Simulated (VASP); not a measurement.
Here is the system:

```xyz
2
Lattice="1.8149 -3.1436 0.0000 1.8149 3.1436 0.0000 0.0000 0.0000 5.5908" Properties=species:S:1:pos:R:3 pbc="T T T"
Dy     1.8149     1.0479     1.3977
Dy     1.8149    -1.0479     4.1931
```

Calculation: PBE GGA, VASP's PBE PAW potentials (set 64) (plane waves; VASP 6.6.1). Run with 480 eV cut-off, 10×10×6 Γ-centred mesh, first-order Methfessel-Paxton smearing of 0.10 eV, potentials Dy_3.

The 4f electrons are frozen in the core of the lanthanide potential, so the 4f levels and their magnetism are missing from this metal.

Each row applies one change to this cell, which was relaxed at other settings and keeps the small stress of the first row; at a fixed cut-off the stress holds a Pulay part, so it need not integrate to ΔE exactly. Stress is in GPa, positive when the cell is compressed.

| change | ΔE (meV/atom) | σxx | σyy | σzz | largest shear component, with its sign (GPa) | largest force (eV/Å) |
|---|---|---|---|---|---|---|
| none | 0.0 | 0.08 | 0.08 | 0.11 | 0.00 | 0.000 |
| isotropic strain of -1.0 % | 4.5 | 1.37 | 1.37 | 1.52 | 0.00 | 0.000 |
| biaxial strain of +3.0 % in the xy plane | ? | ? | ? | ? | ? | ? |
| atom 1 (Dy) moved by 0.075 Å along x | ? | ? | ? | ? | ? | ? |
| isotropic strain of +2.0 % | 13.3 | -2.24 | -2.24 | -2.26 | 0.00 | 0.000 |
| uniaxial strain of +1.0 % along y | 0.6 | -0.10 | -0.73 | -0.13 | 0.00 | 0.016 |
| atom 1 (Dy) moved by 0.025 Å along y | 0.2 | 0.18 | -0.02 | 0.12 | 0.00 | 0.036 |

**Question.** Fill in the missing entries.

**Answer.** 
- atom 1 (Dy) moved by 0.075 Å along x, ΔE (meV/atom): 2.2
- atom 1 (Dy) moved by 0.075 Å along x, σxx: 0.05
- atom 1 (Dy) moved by 0.075 Å along x, σyy: 0.03
- atom 1 (Dy) moved by 0.075 Å along x, σzz: 0.18
- atom 1 (Dy) moved by 0.075 Å along x, largest shear component, with its sign (GPa): 0.29
- atom 1 (Dy) moved by 0.075 Å along x, largest force (eV/Å): 0.110
- biaxial strain of +3.0 % in the xy plane, ΔE (meV/atom): 16.6
- biaxial strain of +3.0 % in the xy plane, σxx: -2.78
- biaxial strain of +3.0 % in the xy plane, σyy: -2.78
- biaxial strain of +3.0 % in the xy plane, σzz: -1.16
- biaxial strain of +3.0 % in the xy plane, largest shear component, with its sign (GPa): 0.00
- biaxial strain of +3.0 % in the xy plane, largest force (eV/Å): 0.000

Failed runs are left out, and for metals the shear rows, which the mesh's noise covers.

The compound is Dy in the hcp structure.
